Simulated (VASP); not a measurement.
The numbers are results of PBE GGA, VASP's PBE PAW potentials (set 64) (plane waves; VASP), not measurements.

VASP ran on this input.

KPOINTS:
```
kpoints
0
G
 6 6 6
0 0 0
```

**POSCAR**
```
HgSe
1
    0.0000000000     3.1008000000     3.1008000000
    3.1008000000     0.0000000000     3.1008000000
    3.1008000000     3.1008000000     0.0000000000
Hg Se
1 1
Direct
  0.0000000000   0.0000000000   0.0000000000
  0.2500000000   0.2500000000   0.2500000000
```

INCAR:
```
! general
SYSTEM  = HgSe
PREC    = Accurate
ENCUT   = 400
LREAL   = .FALSE.
LASPH   = .TRUE.

! electronic loop
EDIFF   = 1E-6
NELM    = 100
ALGO    = Normal
LMAXMIX = 6

! smearing
ISMEAR  = 0
SIGMA   = 0.05

! functional
GGA     = PE

! ions
ISIF    = 2

! output
LWAVE   = .FALSE.
LCHARG  = .FALSE.
```

POTCAR, in this order: Hg Se (PBE.64 set). Program: vasp_std.

What VASP printed:

File OSZICAR:
```
       N       E                     dE             d eps       ncg     rms          rms(c)
DAV:   1     0.920972213329E+02    0.92097E+02   -0.75489E+03   424   0.990E+02
DAV:   2    -0.675795610918E+00   -0.92773E+02   -0.87504E+02   471   0.252E+02
DAV:   3    -0.436120577971E+01   -0.36854E+01   -0.36705E+01   506   0.513E+01
DAV:   4    -0.437940625263E+01   -0.18200E-01   -0.18198E-01   461   0.370E+00
DAV:   5    -0.437951362682E+01   -0.10737E-03   -0.10737E-03   481   0.262E-01    0.732E+00
DAV:   6    -0.408243500880E+01    0.29708E+00   -0.62536E-01   583   0.119E+01    0.574E+00
DAV:   7    -0.407328708682E+01    0.91479E-02   -0.12821E-01   441   0.293E+00    0.262E+00
DAV:   8    -0.407259662391E+01    0.69046E-03   -0.15357E-02   426   0.177E+00    0.211E-01
DAV:   9    -0.407243240978E+01    0.16421E-03   -0.21674E-03   481   0.727E-01    0.828E-02
DAV:  10    -0.407243513025E+01   -0.27205E-05   -0.20361E-04   446   0.208E-01    0.332E-02
DAV:  11    -0.407245228133E+01   -0.17151E-04   -0.54104E-05   416   0.842E-02    0.138E-02
DAV:  12    -0.407244982406E+01    0.24573E-05   -0.13287E-05   476   0.561E-02    0.509E-03
DAV:  13    -0.407245013705E+01   -0.31299E-06   -0.17506E-06   363   0.882E-03
   1 F= -.40724501E+01 E0= -.40722716E+01  d E =-.357089E-03
```

OUTCAR:
```
------------------------ aborting loop because EDIFF is reached ----------------------------------------
  FORCE on cell =-STRESS in cart. coord.  units (eV):
  Direction    XX          YY          ZZ          XY          YZ          ZX
  --------------------------------------------------------------------------------------
  Total        0.5714154      0.5714154      0.5714154      0.0000000      0.0000000      0.0000000
  in kB       15.3536376     15.3536376     15.3536376      0.0000000      0.0000000      0.0000000
  external PRESSURE =      15.3536376 kB  Pullay stress =       0.0000000 kB
  volume of cell :       59.63
      direct lattice vectors                 reciprocal lattice vectors
     0.000000000  3.100800000  3.100800000    -0.161248710  0.161248710  0.161248710
     3.100800000  0.000000000  3.100800000     0.161248710 -0.161248710  0.161248710
     3.100800000  3.100800000  0.000000000     0.161248710  0.161248710 -0.161248710
  FREE ENERGIE OF THE ION-ELECTRON SYSTEM (eV)
  ---------------------------------------------------
  free  energy   TOTEN  =        -4.0724501371 eV

  energy  without entropy=       -4.0720930483  energy(sigma->0) =       -4.07227159
```
(Selected blocks of OUTCAR.)

**OUTCAR**
```
 val. band max:        1.2067342931   @ k =   0.0000   0.0000   0.0000

 cond. band min:       1.9884333864   @ k =   0.1667   0.0000   0.0000


 Fermi energy:         1.2219627944

 k-point     1 :       0.0000    0.0000    0.0000
  band No.  band energies     occupation
      1     -11.8588      2.00000
      2      -5.6323      2.00000
      3      -5.6323      2.00000
      4      -5.6323      2.00000
      5      -4.9854      2.00000
      6      -4.9854      2.00000
      7       0.1941      2.00000
      8       1.2067      1.33333
      9       1.2067      1.33333
     10       1.2067      1.33333
     11       6.7640      0.00000
     12       6.7640      0.00000
     13       6.7640      0.00000

 k-point     2 :       0.1667    0.0000    0.0000
  band No.  band energies     occupation
      1     -11.7592      2.00000
      2      -5.5870      2.00000
      3      -5.5870      2.00000
      4      -5.5714      2.00000
      5      -4.9873      2.00000
      6      -4.9873      2.00000
      7      -1.0511      2.00000
      8       0.9701      2.00000
      9       0.9701      2.00000
     10       1.9884      0.00000
     11       6.3599      0.00000
     12       7.0887      0.00000
     13       7.0887      0.00000

 k-point     3 :       0.3333    0.0000    0.0000
  band No.  band energies     occupation
      1     -11.5516      2.00000
      2      -5.5097      2.00000
      3      -5.5097      2.00000
      4      -5.2555      2.00000
      5      -4.9689      2.00000
      6      -4.9689      2.00000
      7      -2.7767      2.00000
      8       0.5408      2.00000
      9       0.5408      2.00000
     10       2.3197      0.00000
     11       7.1468      0.00000
     12       7.4515      0.00000
     13       7.4515      0.00000

 k-point     4 :       0.5000    0.0000    0.0000
  band No.  band energies     occupation
      1     -11.4436      2.00000
      2      -5.4808      2.00000
      3      -5.4808      2.00000
...
```

Unless said otherwise, spin-orbit coupling is left out, though it shifts the bands of the heavy elements here.

The compound is HgSe in the zinc blende structure. The cell was not relaxed at this level.
